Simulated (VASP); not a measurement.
All values below come from vdW-DF2, VASP's PBE PAW potentials (set 64) (plane waves; VASP).

VASP input:

KPOINTS:
```
kpoints
0
G
8 8 8
0 0 0
```

**POSCAR**
```
Ni3Al
1.0
  3.6407796659   0.0000000000   0.0000000000
  0.0000000000   3.6407796659   0.0000000000
  0.0000000000   0.0000000000   3.6407796659
Al Ni
1 3
Cart
  0.0000000000   0.0000000000   0.0000000000
  0.0000000000   1.8203898329   1.8203898329
  1.8203898329   0.0000000000   1.8203898329
  1.8203898329   1.8203898329   0.0000000000
```

**INCAR**
```
SYSTEM = Ni3Al
PREC = Accurate; ENCUT = 520; LREAL = .FALSE.
LASPH = .TRUE.
EDIFF = 1E-6; NELM = 100; ALGO = Normal
LMAXMIX = 4
ISMEAR = 1; SIGMA = 0.1
GGA = ML; LUSE_VDW = .TRUE.; AGGAC = 0.0
ZAB_VDW = -1.8867
MAGMOM = 0.0 -0.3 -0.3 -0.3
ISPIN = 2
IBRION = 2; NSW = 60; ISIF = 3
EDIFFG = -0.02
LWAVE = .FALSE.; LCHARG = .FALSE.; LORBIT = 10
```

POTCAR, in this order: Al Ni (PBE.64 set). Program: vasp_std.

Predict the energy per atom (σ→0), cell moment, band gap (on the k-mesh).

| Item | Value |
|---|---|
| energy per atom (σ→0) | -2.439 eV/atom |
| cell moment | -0.74 μB |
| band gap (on the k-mesh) | none (metal, semimetal or under 0.01 eV) |

### OSZICAR
```
...
DAV:   9    -0.975585377971E+01    0.13028E-01   -0.53177E-02  3656   0.333E+00    0.595E-01
DAV:  10    -0.975640338925E+01   -0.54961E-03   -0.59671E-03  3852   0.973E-01    0.167E-01
DAV:  11    -0.975632870477E+01    0.74684E-04   -0.52599E-04  3236   0.262E-01    0.905E-02
DAV:  12    -0.975637627008E+01   -0.47565E-04   -0.25431E-04  3572   0.242E-01    0.342E-02
DAV:  13    -0.975638100667E+01   -0.47366E-05   -0.23442E-05  3116   0.765E-02    0.170E-02
DAV:  14    -0.975638253687E+01   -0.15302E-05   -0.78360E-06  3164   0.366E-02    0.100E-02
DAV:  15    -0.975638184377E+01    0.69310E-06   -0.12250E-06  1644   0.184E-02
   1 F= -.97563818E+01 E0= -.97557682E+01  d E =-.975638E+01  mag=    -0.7359
```

The compound is Ni3Al in the L1_2 structure. It was relaxed first, which changed the volume by +6 %. The start is the result of an earlier pass.
